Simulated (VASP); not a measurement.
Calculation: PBE GGA, VASP's PBE PAW potentials (set 64) (plane waves; VASP).

A VASP calculation is set up with these files.

### KPOINTS
```
Automatic mesh
0
Gamma
4 4 4
0 0 0
```

### POSCAR
```
SiC
1
    0.0000000000     2.1800000000     2.1800000000
    2.1800000000     0.0000000000     2.1800000000
    2.1800000000     2.1800000000     0.0000000000
Si C
1 1
Direct
  0.0000000000   0.0000000000   0.0000000000
  0.2500000000   0.2500000000   0.2500000000
```

### INCAR
```
GGA = PE
LASPH = .TRUE.   # aspherical one-centre terms
ENCUT = 500   # plane-wave cut-off (eV)
NBANDS = 240
EDIFF = 1E-8   # SCF stop (eV)
NELM = 1   # most electronic steps
LWAVE = .TRUE.
SYSTEM = SiC
LOPTICS = .TRUE.
LCHARG = .FALSE.
ALGO = Exact
LREAL = .FALSE.   # projection in real space or not
ISMEAR = 0   # Gaussian
PREC = Normal
SIGMA = 0.01
```

POTCAR, in this order: Si_GW C_GW_new (PBE.64 set). Program: vasp_std. Read from the step before: WAVECAR.

The run wrote:

### OSZICAR
```
       N       E                     dE             d eps       ncg     rms          rms(c)
DIA:   1    -0.149197066621E+02   -0.14920E+02    0.00000E+00     0   0.000E+00
   1 F= -.14919707E+02 E0= -.14919707E+02  d E =0.000000E+00
 imaginary and real dielectric function
```

OUTCAR:
```


 plasma frequency squared (from intraband transitions) (eV^2)
  --------------------------------------------------------------------------------------
       0.000       0.000       0.000
       0.000       0.000       0.000
       0.000       0.000       0.000

 plasma frequency squared (from interband transitions, int dw w eps(2)(w)) (eV^2)
  --------------------------------------------------------------------------------------
     599.224       0.000       0.000      -0.000       0.000      -0.000
       0.000       0.000     599.224       0.000      -0.000       0.000
       0.000       0.000      -0.000      -0.000     599.224       0.000
```
(Selected blocks of OUTCAR.)

**OUTCAR**
```
 val. band max:        8.6145089728   @ k =   0.0000   0.0000   0.0000

 cond. band min:       9.9212913037   @ k =   0.5000   0.5000   0.0000



 k-point     1 :       0.0000    0.0000    0.0000
  band No.  band energies     occupation
      1      -6.8098      2.00000
      2       8.6145      2.00000
      3       8.6145      2.00000
      4       8.6145      2.00000
      5      14.8234      0.00000
      6      15.8530      0.00000
      7      15.8530      0.00000
      8      15.8530      0.00000
      9      23.0457      0.00000
     10      23.0457      0.00000
     11      25.0121      0.00000
     12      25.8213      0.00000
     13      25.8213      0.00000
     14      25.8213      0.00000
     15      32.0655      0.00000
     16      42.1909      0.00000
     17      42.1909      0.00000
     18      42.1909      0.00000
     19      50.0565      0.00000
     20      50.0566      0.00000
     21      50.0566      0.00000
     22      51.3233      0.00000
     23      51.3233      0.00000
     24      55.9209      0.00000
     25      55.9209      0.00000
     26      55.9209      0.00000
     27      68.0648      0.00000
     28      68.5096      0.00000
     29      68.5096      0.00000
     30      68.5096      0.00000
     31      70.6902      0.00000
     32      70.6902      0.00000
     33      71.1251      0.00000
     34      71.1251      0.00000
     35      71.1251      0.00000
     36      77.8942      0.00000
     37      77.8942      0.00000
     38      78.1975      0.00000
     39      79.1290      0.00000
     40      79.1290      0.00000
     41      79.1290      0.00000
     42      80.5028      0.00000
     43      80.5028      0.00000
     44      80.5028      0.00000
     45      81.6007      0.00000
     46      81.6007      0.00000
     47      81.6007      0.00000
     48      81.6747      0.00000
     49      81.6747      0.00000
     50      81.6747      0.00000
     51      87.2665      0.00000
     52      87.2665      0.00000
...
```

This step starts from the orbitals of the step before and does a single exact diagonalisation to get the many empty bands; it isn't a new self-consistent cycle.

The compound is SiC in the zinc blende structure. The cell was not relaxed at this level. The k-mesh is coarse (spacing up to 0.62 per Å, 2π included), so the numbers may not be converged in it.
